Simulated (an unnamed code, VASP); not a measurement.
# Cross-check of CdO between VASP and the unnamed code, part 2 of 2

Wanted: the spread between two codes on one cell, functional and k mesh. The cell is taken from a series of runs on this material, whose earlier steps may have relaxed, scaled, displaced or heated it; both programs get it as it stands.

VASP 6.6.1 and the unnamed code.

So far. Step 2 (VASP: single point, HSE06): The run ends at a pressure of 14.54 GPa.

**3. The unnamed code: single point, HSE06**

Level of this step: the unnamed code beside VASP: Kohn-Sham DFT, plane waves, HSE06 (unnamed code).

The unnamed code runs on its PAW soft_1 files.

The same cell, functional, mesh and smearing now go to the unnamed code.

Contents of input.yaml:

```yaml
crystal:
  lattice:
    - [0.0, 2.297406001, 2.297406001]
    - [2.297406001, 0.0, 2.297406001]
    - [2.297406001, 2.297406001, 0.0]
  atoms:
    - { symbol: Cd, position: [0.0, 0.0, 0.0] }
    - { symbol: O, position: [0.5, 0.5, 0.5] }
kpoints:
  mp_grid: { grid: [7, 7, 7] }
scf:
  occupations: { method: fermi_dirac, width: 0.02 }
hamiltonian:
  xc: hse06
  pseudopotentials: { kind: paw, paw: { folder: soft_1 } }
basis:
  ecutwfc: 600
output:
  forces: true
  stress: true
```

Started as:

```bash
$ dft run input.yaml --threads 8 --pin off --max-ram 18432MiB --backend cpu --events-out ev --progress --plain --runs-dir out
```

Numbers of over 12 decimals in the logs are rounded to 6 here.

The log of the run:

```text
Warning: output.stress: scf.convergence.dr2_threshold = 1e-7 eV (the SCF's general default) is looser than the 2e-10 eV advised for a printed stress (1e-10 eV for each atom of the cell: 2). What an SCF threshold leaves in a stress goes as its square root, and in the free energy as the threshold itself, and one threshold admits the most on a small cell: [figures from the program's tests cut] Set scf.convergence.dr2_threshold to 2e-10 eV or tighter. The threshold is an SCF's pass mark: one that does not reach it within its budget of iterations ends unconverged, or closes short of it on a stop that the run arms, and scf.convergence.dr2_threshold's page says what that costs each kind of run
Warning: output.stress: scf.exx.energy_threshold = 1e-6 eV is looser than the 2e-8 eV advised for a stress under a hybrid functional (1e-8 eV for each atom of the cell: 2). Every SCF of the exchange loop can meet its threshold on dr2 while the loop round them stops early: no threshold on dr2 bounds what that leaves in the stress. Set scf.exx.energy_threshold to 2e-8 eV or tighter. The threshold is the loop's pass mark: a loop that does not reach it within its budget of cycles ends unconverged, and scf.exx.energy_threshold's page has the law
Engine: dft, aarch64-unknown-linux-gnu
Pseudopotentials: kind: paw
Pseudopotential: Cd, paw, valence charge 20, recommended cutoff 420 eV (normal), soft_1/Cd.paw
Pseudopotential: O, paw, valence charge 6, recommended cutoff 420 eV (normal), soft_1/O.paw
Functional definition: HSE06
  parameter a = 0.25
  parameter omega = 0.11/bohr
  exchange = pbe_x - a*pbe_x_sr(omega) + a*exact_x_sr(omega)
  correlation = pbe_c
Crystal: 2 atoms, lattice volume = 24.252 Å³
Basis set: ecut = 600 eV, 869 PW (Γ), exchange–correlation on 54×54×54 points (8 copies of the dense FFT grid, shifted against one another)
Bands: 17, of which v1, the nominal top of the filled ones, is band 13 counted from 1 (12 counted from 0)
Symmetry: 48 space group operations
Space group: Fm-3m (ITA 225), of the structure as read, at distance tolerance 2.9e-5 Å
k-points: 20 of 343
Non-local potential: Cd, projectors of the file, l = 0: 3, l = 1: 2, l = 2: 2, l = 3: 1
Non-local potential: O, projectors of the file, l = 0: 2, l = 1: 2, l = 2: 1
PAW form: soft (Blöchl's): semilocal exchange-correlation on the pseudo side does not see the compensation charge
PAW frozen core: Cd, regenerated for the run's functional, and the local potential with it (the file was generated under x = pbe(κ = 0.804, μ = 0.219515), c = pbe(β = 0.066725))
PAW frozen core: O, regenerated for the run's functional, and the local potential with it (the file was generated under x = pbe(κ = 0.804, μ = 0.219515), c = pbe(β = 0.066725))
PAW one-centre angular grid: Cd, 590 points (default); XC on 64 Gauss nodes
PAW one-centre angular grid: O, 110 points (default); XC on 96 Gauss nodes
Initial density: superposition of atomic densities (chi_scale 0.1, normalization cell, long waves kept (reshape's long-wave potential 0.00 eV rms))
Initial wavefunctions: pseudopotential atomic-orbital guess
Functional: x = pbe(κ = 0.804, μ = 0.219515), c = pbe(β = 0.066725), warm-up for x = pbe(κ = 0.804, μ = 0.219515) + 0.25 (exact − pbe) at short range (hse, ω = 0.207870 Å⁻¹), c = pbe(β = 0.066725); HSE06 as pw.x's `hse` composes it (authors' and Libxc's form: `xc: wpbeh`)
SCF iter   1: F=—  HF=-8821.726961 eV  |F-HF|=—  |Δ(HF+E_count)|=         —  Δρ=8.70e-2  dr2=1.33e0  ethr=1.00e-1  ⟨swp⟩=6.0  Hψ=1010  notcnv=0
preconditioner: auto → none  [insulator: Δε(μ)=1.357 eV  Ē_g=16.639 eV  σ=0.020 eV  W_gap=0.96  n_scr=14 (ndim 8)  ℏωp=32.0 eV  f_vac=0.000  D(μ)=0.28/eV (n_scr^D=0)]
iter 2 solved again at ethr=1.78e-4 eV; its pass at ethr=5.11e-3 eV (dr2=4.62e-2 eV) is discarded
SCF iter   2: F=—  HF=-8821.371986 eV  |F-HF|=—  |Δ(HF+E_count)|=   3.55e-1  Δρ=2.56e-2  dr2=4.60e-2  ethr=1.78e-4  ⟨swp⟩=2.4  Hψ=1603  notcnv=0
SCF iter   3: F=—  HF=-8821.371026 eV  |F-HF|=—  |Δ(HF+E_count)|=   9.60e-4  Δρ=1.07e-2  dr2=8.95e-3  ethr=1.77e-4  ⟨swp⟩=3.0  Hψ=798  notcnv=0
SCF iter   4: F=—  HF=-8821.375907 eV  |F-HF|=—  |Δ(HF+E_count)|=   4.88e-3  Δρ=2.68e-3  dr2=5.78e-4  ethr=3.44e-5  ⟨swp⟩=2.2  Hψ=684  notcnv=0
SCF iter   5: F=—  HF=-8821.376353 eV  |F-HF|=—  |Δ(HF+E_count)|=   4.46e-4  Δρ=3.46e-4  dr2=1.24e-5  ethr=2.22e-6  ⟨swp⟩=3.0  Hψ=663  notcnv=0
SCF iter   6: F=—  HF=-8821.376363 eV  |F-HF|=—  |Δ(HF+E_count)|=   1.04e-5  Δρ=4.20e-5  dr2=2.17e-7  ethr=4.78e-8  ⟨swp⟩=3.0  Hψ=765  notcnv=0
SCF iter   7: F=-8821.376363 eV  HF=-8821.376363 eV  |F-HF|=1.12e-9  |Δ(HF+E_count)|=  5.64e-10  Δρ=3.62e-6  dr2=1.07e-9  ethr=8.36e-10  ⟨swp⟩=3.4  Hψ=843  notcnv=0
SCF 1 converged in 7 iterations: F = -8821.376363 eV  dr2 = 1.07e-9
  greatest PAW one-centre occupation: 1.000 electrons in one spin orbital (limit 2), on the Cd atom at site 0 (counted from 0), in its partial waves of l = 1
Initial density: handed on by an earlier stage of this run
Initial wavefunctions: those handed on with the density
Functional: x = pbe(κ = 0.804, μ = 0.219515) + 0.25 (exact − pbe) at short range (hse, ω = 0.207870 Å⁻¹), c = pbe(β = 0.066725); HSE06 as pw.x's `hse` composes it (authors' and Libxc's form: `xc: wpbeh`)
Exchange kernel: α = 0.2500, screened, ω = 0.2079 Å⁻¹, Wigner–Seitz truncation, v(0) = 1046.3009 eV·Å³, q-mesh 7×7×7, nearest image of the exchange supercell L = 22.74 Å, pair-density grid 18×18×18, without the augmentation charges, whose exchange is taken in its separable form by FFT convolution over the k-point mesh (sized by the pseudopotential files, 24×24×24 at the most), smooth part of the exact exchange by density-matrix convolution
Frozen-core exchange: fock
iter 1 solved again at ethr=1.14e-4 eV; its pass at ethr=1.00e-1 eV (dr2=2.96e-2 eV) is discarded
SCF iter   1: F=—  HF=-8824.889819 eV  |F-HF|=—  |Δ(HF+E_count)|=         —  Δρ=1.21e-2  dr2=2.82e-2  ethr=1.14e-4  ⟨swp⟩=3.9  Hψ=1533  notcnv=0
preconditioner: auto → none  [insulator: Δε(μ)=1.095 eV  Ē_g=18.518 eV  σ=0.020 eV  W_gap=1.00  n_scr=14 (ndim 8)  ℏωp=32.0 eV  f_vac=0.000  D(μ)=0.00/eV (n_scr^D=0)]
SCF iter   2: F=—  HF=-8824.881958 eV  |F-HF|=—  |Δ(HF+E_count)|=   7.86e-3  Δρ=6.54e-3  dr2=4.71e-3  ethr=9.87e-5  ⟨swp⟩=3.0  Hψ=746  notcnv=0
SCF iter   3: F=—  HF=-8824.892384 eV  |F-HF|=—  |Δ(HF+E_count)|=   1.04e-2  Δρ=3.31e-3  dr2=2.49e-3  ethr=1.30e-5  ⟨swp⟩=3.1  Hψ=807  notcnv=0
SCF iter   4: F=—  HF=-8824.891697 eV  |F-HF|=—  |Δ(HF+E_count)|=   6.88e-4  Δρ=7.53e-4  dr2=1.01e-4  ethr=9.19e-6  ⟨swp⟩=3.0  Hψ=708  notcnv=0
SCF iter   5: F=—  HF=-8824.891949 eV  |F-HF|=—  |Δ(HF+E_count)|=   2.52e-4  Δρ=7.58e-4  dr2=1.48e-4  ethr=2.03e-7  ⟨swp⟩=4.0  Hψ=837  notcnv=0
SCF iter   6: F=-8824.891905 eV  HF=-8824.891912 eV  |F-HF|=6.71e-6  |Δ(HF+E_count)|=   3.68e-5  Δρ=1.85e-4  dr2=8.54e-6  ethr=2.03e-7  ⟨swp⟩=4.0  Hψ=725  notcnv=0
SCF 2 stopped early in 6 iterations: F = -8824.891905 eV  dr2 = 8.54e-6
  greatest PAW one-centre occupation: 1.001 electrons in one spin orbital (limit 2), on the Cd atom at site 0 (counted from 0), in its partial waves of l = 0
hybrid outer 1: dexx = +1.218e-2 eV, tail = 5.19e-5 eV
Exchange kernel: α = 0.2500, screened, ω = 0.2079 Å⁻¹, Wigner–Seitz truncation, v(0) = 1046.3009 eV·Å³, q-mesh 7×7×7, nearest image of the exchange supercell L = 22.74 Å, pair-density grid 18×18×18, without the augmentation charges, whose exchange is taken in its separable form by FFT convolution over the k-point mesh (sized by the pseudopotential files, 24×24×24 at the most), smooth part of the exact exchange by density-matrix convolution
Frozen-core exchange: fock
SCF iter   1: F=—  HF=-8824.891998 eV  |F-HF|=—  |Δ(HF+E_count)|=         —  Δρ=7.04e-5  dr2=5.62e-7  ethr=9.97e-7  ⟨swp⟩=3.0  Hψ=737  notcnv=0
preconditioner: auto → none  [insulator: Δε(μ)=1.166 eV  Ē_g=18.476 eV  σ=0.020 eV  W_gap=1.00  n_scr=14 (ndim 8)  ℏωp=32.0 eV  f_vac=0.002  D(μ)=0.00/eV (n_scr^D=0)]
SCF iter   2: F=—  HF=-8824.891999 eV  |F-HF|=—  |Δ(HF+E_count)|=   1.10e-6  Δρ=6.08e-5  dr2=5.65e-7  ethr=1.55e-9  ⟨swp⟩=4.0  Hψ=1061  notcnv=0
SCF iter   3: F=—  HF=-8824.891999 eV  |F-HF|=—  |Δ(HF+E_count)|=   1.50e-7  Δρ=1.04e-5  dr2=8.44e-9  ethr=1.55e-9  ⟨swp⟩=3.1  Hψ=686  notcnv=0
SCF iter   4: F=-8824.891999 eV  HF=-8824.891999 eV  |F-HF|=1.29e-10  |Δ(HF+E_count)|=   1.90e-9  Δρ=1.58e-6  dr2=3.14e-9  ethr=2.19e-11  ⟨swp⟩=4.0  Hψ=1009  notcnv=0
SCF 3 converged in 4 iterations: F = -8824.891999 eV  dr2 = 3.14e-9
  Residual-converged pass: ⟨swp⟩=2.0  Hψ=440  notcnv=0  max |occ|·‖R‖ = 2.4e-6 eV (tolerance 2.4e-6 eV)  dr2=3.14e-9  dr2_onsite=1.52e-10  max |Δocc| = 3.3e-22
  greatest PAW one-centre occupation: 1.002 electrons in one spin orbital (limit 2), on the Cd atom at site 0 (counted from 0), in its partial waves of l = 0
hybrid outer 2: dexx = +7.895e-7 eV, tail = 2.30e-8 eV, Δε = 3.53e-3 eV (about 9.25e-5 eV left of the loop's levels)
hybrid SCF converged: 2 outer / 10 inner (+7 warm-up), last move |dexx| = 7.89e-7 eV, tail = 2.30e-8 eV
Stability not checked: this state was not tested for a lower state beside it, because the functional holds exact exchange (a hybrid, or Hartree-Fock), whose exchange loop this test does not read (fock_operator; see scf.lower_state_search)
Free energy (F): -8824.891999 eV
Frozen-core exchange: fock
Harris-Foulkes:  -8824.891999 eV  (|F-HF|=1.29e-10)
Internal energy: -8824.891999 eV  (E = F + TS)
E sigma→0 (E₀):  -8824.891999 eV
Fermi energy:    13.556360 eV
--- Per-component energies (eV) ---
  E_band       = -388.883405
  E_kinetic    = 613.034435
  E_local      = -2934.095968  (includes V_loc(G=0)·N_el)
  E_nonlocal   = 173.438380
  E_hartree    = 1362.700933
  E_xc         = -183.081401
  E_vxc        = -228.909412  (∫ρ·V_xc dr)
  E_exx        = -107.997096  (= α·E_x^exact, valence–valence)
  E_paw        = -4206.125043  (= ΣΔE_a)
  E_vpaw       = -521.759888  (= ΣTr[D̂ρ^β])
  E_aug_tail   = 0.000116  (compensation charges beyond the density's cutoff)
  E_ewald      = -3542.137684
  E_core_change = -0.628671  (= ΣΔE_core)
  E_smearing   = -0.000000  (= −TS)
  E_closure    = -0.000000  (closes the sum)
  Σ components = -8824.891999   (vs F -8824.891999, Δ=0.00e0)
--- Forces (eV/Å), atoms counted from 1 ---
  atom   1  Cd    -0.00000000    -0.00000000     0.00000000
  atom   2  O      0.00000000    -0.00000000    -0.00000000
  max |Σ_I F_I| component: 1.97e-29 eV/Å
--- Stress (GPa, compression-positive) ---
       12.284160       0.000000       0.000000
       -0.000000      12.284160       0.000000
       -0.000000      -0.000000      12.284160
  P = ⅓ Tr σ = 12.2842 GPa (122.842 kbar)
--- Band table (eV; the first three rows and the last of 20) ---
  k-point 0: bands = [... 9 lower, 5.6653, 11.3335, 11.3335, 11.3335, 14.1083]
  k-point 1: bands = [... 9 lower, 5.5702, 10.1411, 11.6769, 11.6769, 15.6447]
  k-point 2: bands = [... 9 lower, 5.7800, 9.0224, 12.3939, 12.3939, 17.7358]
  k-point 19: bands = [... 9 lower, 6.2945, 9.3661, 9.5814, 11.3444, 21.3671]
  guard bands above this table: 3 of the run's 17 bands. The solve was not asked for them (output.publish_guard_bands: true or output.eigenvalues: true publishes all)
```

Together with a second run for the bands (not shown), it took 3.7 min on 8 threads of Arm Neoverse V1, shared host.

In the SCF lines HF is the Harris–Foulkes energy and dr2 the Hartree energy of the density residual, in eV; the loop may stop once dr2 is under the threshold and the program's other checks hold. Hψ counts applications of the Hamiltonian.

The run ends at a pressure of 12.28 GPa.

**4. Differences**

Known differences besides the potentials themselves: exact exchange at q = 0 is treated differently, which shows on coarse meshes; VASP keeps PBE cores, the unnamed code makes them for the functional; the data sets hold 26 valence electrons in the unnamed code (on its PAW soft_1 files) and 18 in VASP; the cutoff is 600 eV in the unnamed code and 520 eV in VASP; VASP takes a coarser grid for exact exchange (PRECFOCK = Fast). Total energies have different zeros and are not compared.

The two programs side by side:

| quantity | unnamed code | VASP | difference |
| --- | --- | --- | --- |
| pressure (GPa) | 12.28 | 14.54 | -2.26 |
| gap on the k mesh (eV) | 1.167 | 1.137 | +0.029 |

A gap on the mesh is an upper bound, since the band edges may lie between its points.

**5. Outcome**

| Quantity | Value |
| --- | --- |
| difference in pressure (single point, HSE06) | -2.3 GPa |

The difference in pressure is -2.3 GPa (single point, HSE06), beyond the 1 GPa picked in this series as the mark of a large difference. The data sets hold unlike numbers of valence electrons (26 in the unnamed code and 18 in VASP), so part of the differences may come from the potentials. What causes the difference of the single point, HSE06 pair stays open here. How closely two codes agree says nothing of how well the functional describes the real material.

[Lines on the potential files, build, host, timing and source positions are cut from VASP's logs without a mark.]

[Logs are printed without paths, hosts, clocks, repeated set-up lines and the standing remarks that a program may print on its own settings, such as how far it seeks lower states.]

[Hosts, paths, dates, database ids (printed as entryN), source tags and the programs' standing remarks are cut or masked in the printed files.]

[VASP runs that did not converge can be left out without a line of their own.]
